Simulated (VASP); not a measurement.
Consider the following.

```
CELL_PARAMETERS angstrom
      2.91406     0.00000     0.00000
     -1.45703     2.52365     0.00000
      0.00000     0.00000     5.72240
ATOMIC_POSITIONS crystal
  Mo 0.00000 0.00000 0.00000
  Mo 0.00000 0.00000 0.50000
  C  0.33333 0.66667 0.25000
  C  0.66667 0.33333 0.75000
```

Computed with PBE GGA, VASP's PBE PAW potentials (set 64) (plane waves; VASP 6.6.1). Numerical set-up: 520 eV cut-off, Gaussian smearing of 0.050 eV, potentials Mo_sv C.

Question: Predict the band gap (along the path) with the smallest direct gap where there is one.

Answer: 
| Quantity | Result |
|---|---|
| band gap (along the path) | none (metal, semimetal or under 0.01 eV) |

Total energies compare only between runs with the same potentials, cut-off and functional.

The structure was generated: MoC was put into the NiAs type type (P6_3/mmc), which need not be its known phase. It was relaxed first, which changed the volume by -29 %.
